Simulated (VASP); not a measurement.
VASP runs on TiTe₂ (space group P-3m1) share one base input (LDA (Ceperley-Alder, Perdew-Zunger), plane waves, VASP's LDA PAW potentials (set 64)) and change the settings named in each case.

INCAR:
```
ALGO = Normal
EDIFF = 1E-6
ENCUT = 300
ISIF = 2
ISMEAR = 0
LASPH = .TRUE.
LCHARG = .FALSE.
LMAXMIX = 4
LREAL = .FALSE.
LWAVE = .FALSE.
NELM = 100
PREC = Accurate
SIGMA = 0.2
SYSTEM = TiTe2
```

### KPOINTS
```
Regular mesh
0
gamma
10 10 5
```

POSCAR:
```
TiTe2
3.8418010
  1.0000000000   0.0000000000   0.0000000000
 -0.5000001301   0.8660255958   0.0000000000
  0.0000000000   0.0000000000   1.7567682449
Ti Te
1 2
Cartesian
  0.0000000000   0.0000000000   0.0000000000
  0.5000004566   0.2886749099   1.3172775331
 -0.0000005868   0.5773506859   0.4394907118
```

POTCAR, in this order: Ti_sv Te (LDA.64 set). Program: vasp_std.

```json
[
 {"change": "base run", "E(σ→0) (eV/atom)": "-6.0501", "pressure (GPa)": "-5.21", "largest force (eV/Å)": "0.252", "−TS (eV)": "-0.0274"},
 {"change": "EDIFF = 1E-09, ENCUT = 420, KPOINTS 14×14×7 Γ-centred mesh", "E(σ→0) (eV/atom)": "-6.0481", "pressure (GPa)": "-5.20", "largest force (eV/Å)": "0.258", "−TS (eV)": "-0.0297"},
 {"change": "ENCUT = 150, GGA = PS, KPOINTS 8×8×8 Γ-centred mesh, POTCAR Ti_sv Te (PBE.64 set)", "E(σ→0) (eV/atom)": "-5.6020", "pressure (GPa)": "-48.25", "largest force (eV/Å)": "0.027", "−TS (eV)": "-0.0234"},
 {"change": "EDIFF = 1E-03, ENCUT = 180, GGA = PS, KPOINTS 1×1×1 Γ-centred mesh, POTCAR Ti_sv Te (PBE.64 set)", "E(σ→0) (eV/atom)": "-1.5224", "pressure (GPa)": "12.18", "largest force (eV/Å)": "1.317", "−TS (eV)": "-0.3477"},
 {"change": "EDIFF = 1E-04, ENCUT = 180, GGA = PS, ISMEAR = -1, SIGMA = 0.136, KPOINTS 6×6×6 Γ-centred mesh shifted by (0.5, 0.5, 0.5), POTCAR Ti_sv Te (PBE.64 set)", "E(σ→0) (eV/atom)": "-5.7527", "pressure (GPa)": "-20.39", "largest force (eV/Å)": "0.046", "−TS (eV)": "-0.0944"},
 {"change": "ENCUT = 150, KPOINTS 4×4×4 Γ-centred mesh shifted by (0.5, 0.5, 0.5)", "E(σ→0) (eV/atom)": "-5.8546", "pressure (GPa)": "-49.76", "largest force (eV/Å)": "0.161", "−TS (eV)": "-0.0246"},
 {"change": "EDIFF = 1E-03, ENCUT = 180, ISMEAR = -1, SIGMA = 0.136, KPOINTS 3×3×3 Γ-centred mesh shifted by (0.5, 0.5, 0.5)", "E(σ→0) (eV/atom)": "-6.0103", "pressure (GPa)": "-22.50", "largest force (eV/Å)": "0.107", "−TS (eV)": "-0.0832"}
]
```
 Energies of different potentials or functionals have different zeros.  Unless said otherwise, spin-orbit coupling is left out, though it shifts the bands of the heavy elements here. Cutoffs of 150 and 180 eV are far too low here: the large negative pressures in those rows are mostly Pulay error, not real stress. The 1×1×1 mesh is also far too coarse for this metal, so that row's energy, force and pressure are artefacts.

Left out are runs that ran out of time, are held back, or changed the cell or the kind of run, fixed moments of cells without a moment, rows past the twelfth, gaps on odd meshes, pressures of charged cells and columns that move by less than the noise.

The structure comes from a computed database's TiTe2 entry; how it stands against other phases isn't given here. The cell was not relaxed at this level, forces remain on its atoms, its lattice was scaled by up to 2.5 %.
